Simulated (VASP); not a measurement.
Input of a VASP 6.6.1 run:

The input INCAR:

```
SYSTEM = PbBrCl
PREC = Accurate ; ENCUT = 520
EDIFF = 1E-6 ; ISMEAR = 0
SIGMA = 0.02 ; LREAL = .False.
LASPH = .True. ; NELM = 100
ALGO = Normal ; ISIF = 2
LWAVE = .False. ; LCHARG = .False.
LDIPOL = .True. ; IDIPOL = 3
DIPOL = 0.5 0.5 0.500 ; GGA = PE
IVDW = 12 ; NBANDS = 21
```

KPOINTS

```
regular mesh
0
Gamma
  6 6 1
  0 0 0
```

The input POSCAR:

```
PbBrCl
1.0
    4.1807617670      0.0000000000      0.0000000000
   -2.0903808835      3.6206458974      0.0000000000
    0.0000000000      0.0000000000     32.0000000000
Pb Cl Br
1 1 1
Direct
    0.0000000000      0.0000000000      0.5021919184
    0.3333333333      0.6666666667      0.5547031124
    0.3333333333      0.6666666667      0.4431049691
```

Potentials or basis: VASP PAW PBE potentials, release 64 (Pb_d, Cl, Br).

Command:

```console
$ cat potpaw_PBE.64/Pb_d/POTCAR potpaw_PBE.64/Cl/POTCAR potpaw_PBE.64/Br/POTCAR > POTCAR
$ mpirun -np 1 vasp_std > vasp.out
```

Question: What does it give for the band gap on the k mesh?

Answer: 3.28 eV, indirect (least direct gap 3.40 eV).

Question: Estimate the dispersion energy per atom.

Answer: -0.168 eV.

Forces in eV/Å, atoms in the order of the input:
```
Pb   0.000  0.000  0.002
Cl   0.000  0.000 -0.002
Br   0.000  0.000 -0.001
```

Caveat: spin-orbit coupling is left out, which as a rule narrows the gap of such compounds by several tenths of an eV.

Timing: the PBE+D3(BJ) single point behind this (3 atoms in its input) took 3.4 min of wall time on one MPI rank of AMD EPYC 7R43 (Zen 3). The host was shared with other jobs.
